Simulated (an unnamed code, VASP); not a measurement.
# NaCl in two plane-wave programs, part 2 of 3

One calculation is typed for both programs; each brings its own data sets. How far apart do they land? The cell is generated by rule, not measured, and may not be a known phase. The cell is taken from a series of runs on this material, whose earlier steps may have relaxed, scaled, displaced or heated it; both programs get it as it stands.

VASP 6.6.1 and the unnamed code.

So far: The structure; VASP: zone-centre phonons, PBEsol.

## (2) VASP: zone-centre phonons, PBEsol (continued)

Level of this step: PBEsol; plane waves and PAW (Na_pv, Cl); invented cell (VASP).

From OUTCAR (step 2):

```text
ion  position               nearest neighbor table
   1  0.000  0.000  0.000-
   2  0.000  0.000  0.500-
   3  0.333  0.667  0.250-
   4  0.667  0.333  0.750-

  LATTYP: Found a hexagonal cell.
 ALAT       =     3.8849606516
 C/A-ratio  =     1.7369892720

 Subroutine GETGRP returns: Found 24 space group operations
 (whereof 12 operations were pure point group operations)

The static configuration has the point symmetry D_3d.
 The point group associated with its full space group is D_6h.

 Found     21 irreducible k-points:

   k-points           NKPTS =     21   k-points in BZ     NKDIM =     21   number of bands    NBANDS=     20

   dimension x,y,z NGX =    28 NGY =   28 NGZ =   50
   dimension x,y,z NGXF=    56 NGYF=   56 NGZF=  100

   ENCUT  =  500.0 eV  36.75 Ry    6.06 a.u.   7.08  7.08 12.30*2*pi/ulx,y,z

   NELECT =      28.0000    total number of electrons

 k-points in reciprocal lattice and weights: Automatic mesh
   0.00000000  0.00000000  0.00000000       0.007
   0.16666667  0.00000000  0.00000000       0.042
   0.33333333  0.00000000  0.00000000       0.042
   0.50000000  0.00000000  0.00000000       0.021
   0.16666667  0.16666667  0.00000000       0.042
   0.33333333  0.16666667  0.00000000       0.083
   0.33333333  0.33333333  0.00000000       0.014
   0.00000000  0.00000000  0.25000000       0.014
   0.16666667  0.00000000  0.25000000       0.083
[...]
0.33333333  0.16666667  0.50000000       0.083
   0.33333333  0.33333333  0.50000000       0.014

 average (electrostatic) potential at core
       1 -47.0570       2 -47.0570       3 -93.6015       4 -93.6015

  Total       -0.0027410     -0.0027410      0.0036150      0.0000000      0.0000000      0.0000000
  in kB       -0.0497880     -0.0497880      0.0656653      0.0000000      0.0000000      0.0000000
  external PRESSURE =      -0.0113036 kB  Pullay stress =       0.0000000 kB

  energy-cutoff  :      500.00
  volume of cell :       88.20
      direct lattice vectors                 reciprocal lattice vectors
     3.884960652  0.000000000  0.000000000     0.257402864  0.148611613  0.000000000
    -1.942480326  3.364474617  0.000000000     0.000000000  0.297223226  0.000000000
     0.000000000  0.000000000  6.748134974     0.000000000  0.000000000  0.148189093

 POSITION                                       TOTAL-FORCE (eV/Angst)
 -----------------------------------------------------------------------------------
      0.00000      0.00000      0.00000         0.000000      0.000000     -0.000000
      0.00000      0.00000      3.37407         0.000000      0.000000     -0.000000
     -0.00000      2.24298      1.68703         0.000000      0.000000      0.000000
      1.94248      1.12149      5.06110        -0.000000      0.000000     -0.000000
 -----------------------------------------------------------------------------------
    total drift:                                0.000000     -0.000000      0.000000

 MACROSCOPIC STATIC DIELECTRIC TENSOR (including local field effects in DFT)
 ------------------------------------------------------
           2.566908     0.000000    -0.000000
          -0.000000     2.566908    -0.000000
           0.000000     0.000000     2.562603
 ------------------------------------------------------

 PIEZOELECTRIC TENSOR (including local field effects)  for field in x, y, z        (C/m^2)
          XX          YY          ZZ          XY          YZ          ZX
  --------------------------------------------------------------------------------
  x     0.00000     0.00000     0.00000     0.00000     0.00000     0.00000
  y     0.00000     0.00000     0.00000     0.00000     0.00000     0.00000
  z     0.00000     0.00000     0.00000     0.00000     0.00000     0.00000

 BORN EFFECTIVE CHARGES (including local field effects) (in |e|, cummulative output)
 ---------------------------------------------------------------------------------
 ion    1
    1     1.07962     0.00000     0.00000
    2     0.00000     1.07962     0.00000
    3     0.00000     0.00000     1.11198
 ion    2
    1     1.07962     0.00000     0.00000
    2     0.00000     1.07962    -0.00000
    3     0.00000    -0.00000     1.11198
 ion    3
    1    -1.07962     0.00000     0.00000
    2     0.00000    -1.07962     0.00000
    3     0.00000    -0.00000    -1.11198
 ion    4
    1    -1.07962     0.00000     0.00000
    2     0.00000    -1.07962     0.00000
    3    -0.00000    -0.00000    -1.11198

 Eigenvectors and eigenvalues of the dynamical matrix
 ----------------------------------------------------

   1 f  =    7.161788 THz    44.998841 2PiTHz  238.891530 cm-1    29.618762 meV
             X         Y         Z           dx          dy          dz
      0.000000  0.000000  0.000000     0.000000   -0.000000    0.707107
      0.000000  0.000000  3.374067     0.000000    0.000000   -0.707107
     -0.000000  2.242983  1.687034    -0.000000    0.000000   -0.000000
      1.942480  1.121492  5.061101    -0.000000   -0.000000   -0.000000

   2 f  =    5.150075 THz    32.358872 2PiTHz  171.787994 cm-1    21.298987 meV
             X         Y         Z           dx          dy          dz
      0.000000  0.000000  0.000000    -0.000000    0.000000    0.000000
      0.000000  0.000000  3.374067    -0.000000    0.000000    0.000000
     -0.000000  2.242983  1.687034     0.000000   -0.000000    0.707107
      1.942480  1.121492  5.061101     0.000000   -0.000000   -0.707107

   3 f  =    5.145460 THz    32.329876 2PiTHz  171.634056 cm-1    21.279901 meV
             X         Y         Z           dx          dy          dz
      0.000000  0.000000  0.000000    -0.000000   -0.000000   -0.546787
      0.000000  0.000000  3.374067    -0.000000   -0.000000   -0.546787
     -0.000000  2.242983  1.687034     0.000000    0.000000    0.448357
      1.942480  1.121492  5.061101     0.000000   -0.000000    0.448357

   4 f  =    4.901629 THz    30.797846 2PiTHz  163.500761 cm-1    20.271502 meV
             X         Y         Z           dx          dy          dz
      0.000000  0.000000  0.000000    -0.000007   -0.551502   -0.000000
      0.000000  0.000000  3.374067    -0.000007   -0.551502   -0.000000
     -0.000000  2.242983  1.687034     0.000006    0.442545    0.000000
      1.942480  1.121492  5.061101     0.000006    0.442545   -0.000000

   5 f  =    4.901629 THz    30.797846 2PiTHz  163.500761 cm-1    20.271502 meV
             X         Y         Z           dx          dy          dz
      0.000000  0.000000  0.000000    -0.551502    0.000007    0.000000
      0.000000  0.000000  3.374067    -0.551502    0.000007    0.000000
     -0.000000  2.242983  1.687034     0.442545   -0.000006   -0.000000
      1.942480  1.121492  5.061101     0.442545   -0.000006   -0.000000

   6 f  =    3.589458 THz    22.553232 2PiTHz  119.731441 cm-1    14.844800 meV
             X         Y         Z           dx          dy          dz
      0.000000  0.000000  0.000000    -0.000070   -0.707107   -0.000000
      0.000000  0.000000  3.374067     0.000070    0.707107    0.000000
     -0.000000  2.242983  1.687034    -0.000000   -0.000000   -0.000000
      1.942480  1.121492  5.061101     0.000000    0.000000   -0.000000

   7 f  =    3.589458 THz    22.553232 2PiTHz  119.731441 cm-1    14.844800 meV
             X         Y         Z           dx          dy          dz
      0.000000  0.000000  0.000000    -0.707107    0.000070   -0.000000
      0.000000  0.000000  3.374067     0.707107   -0.000070    0.000000
     -0.000000  2.242983  1.687034    -0.000000   -0.000000   -0.000000
      1.942480  1.121492  5.061101     0.000000    0.000000   -0.000000

   8 f  =    3.328724 THz    20.914990 2PiTHz  111.034285 cm-1    13.766491 meV
             X         Y         Z           dx          dy          dz
      0.000000  0.000000  0.000000     0.000000    0.000000   -0.000000
      0.000000  0.000000  3.374067    -0.000000   -0.000000   -0.000000
     -0.000000  2.242983  1.687034     0.000022   -0.707107   -0.000000
      1.942480  1.121492  5.061101    -0.000022    0.707107   -0.000000

   9 f  =    3.328724 THz    20.914990 2PiTHz  111.034285 cm-1    13.766491 meV
             X         Y         Z           dx          dy          dz
      0.000000  0.000000  0.000000     0.000000    0.000000    0.000000
      0.000000  0.000000  3.374067    -0.000000   -0.000000    0.000000
     -0.000000  2.242983  1.687034    -0.707107   -0.000022   -0.000000
      1.942480  1.121492  5.061101     0.707107    0.000022   -0.000000

  10 f/i=    0.008446 THz     0.053070 2PiTHz    0.281739 cm-1     0.034931 meV
             X         Y         Z           dx          dy          dz
      0.000000  0.000000  0.000000     0.428197   -0.111774    0.000000
      0.000000  0.000000  3.374067     0.428197   -0.111774    0.000000
     -0.000000  2.242983  1.687034     0.533621   -0.139293    0.000000
      1.942480  1.121492  5.061101     0.533621   -0.139293    0.000000

  11 f/i=    0.008446 THz     0.053070 2PiTHz    0.281739 cm-1     0.034931 meV
             X         Y         Z           dx          dy          dz
      0.000000  0.000000  0.000000    -0.111774   -0.428197    0.000000
      0.000000  0.000000  3.374067    -0.111774   -0.428197    0.000000
     -0.000000  2.242983  1.687034    -0.139293   -0.533621    0.000000
      1.942480  1.121492  5.061101    -0.139293   -0.533621    0.000000

  12 f/i=    0.045597 THz     0.286493 2PiTHz    1.520943 cm-1     0.188573 meV
             X         Y         Z           dx          dy          dz
      0.000000  0.000000  0.000000     0.000000    0.000000    0.448357
      0.000000  0.000000  3.374067     0.000000    0.000000    0.448357
     -0.000000  2.242983  1.687034     0.000000    0.000000    0.546787
      1.942480  1.121492  5.061101     0.000000    0.000000    0.546787

 MACROSCOPIC STATIC DIELECTRIC TENSOR IONIC CONTRIBUTION
 ------------------------------------------------------
           3.490918    -0.000000     0.000000
          -0.000000     3.490918     0.000000
           0.000000     0.000000     3.344918
 ------------------------------------------------------

 ELASTIC MODULI CONTR FROM IONIC RELAXATION (kBar)
 Direction    XX          YY          ZZ          XY          YZ          ZX
 --------------------------------------------------------------------------------
 XX         -22.0160     22.0160     -0.0000      0.0000      0.0000      0.0000
 YY          22.0160    -22.0160      0.0000     -0.0000      0.0000      0.0000
 ZZ          -0.0000      0.0000     -0.0000      0.0000      0.0000      0.0000
 XY           0.0000     -0.0000      0.0000    -22.0160      0.0000      0.0000
 YZ           0.0000      0.0000      0.0000      0.0000      0.0000      0.0000
 ZX           0.0000      0.0000      0.0000      0.0000      0.0000      0.0000
 --------------------------------------------------------------------------------

 PIEZOELECTRIC TENSOR IONIC CONTR  for field in x, y, z        (C/m^2)
          XX          YY          ZZ          XY          YZ          ZX
  --------------------------------------------------------------------------------
  x    -0.00000     0.00000    -0.00000    -0.00000     0.00000     0.00000
  y    -0.00000     0.00000    -0.00000    -0.00000     0.00000     0.00000
  z    -0.00000     0.00000    -0.00000     0.00000     0.00000     0.00000
```

(Continued in part 3 of 3.)

[Lines on the potential files, build, host, timing and source positions are cut from VASP's logs without a mark.]

[Logs are printed without paths, hosts, clocks, repeated set-up lines and the standing remarks that a program may print on its own settings, such as how far it seeks lower states.]

[Hosts, paths, dates, database ids (printed as entryN), source tags and the programs' standing remarks are cut or masked in the printed files.]

[VASP runs that did not converge can be left out without a line of their own.]
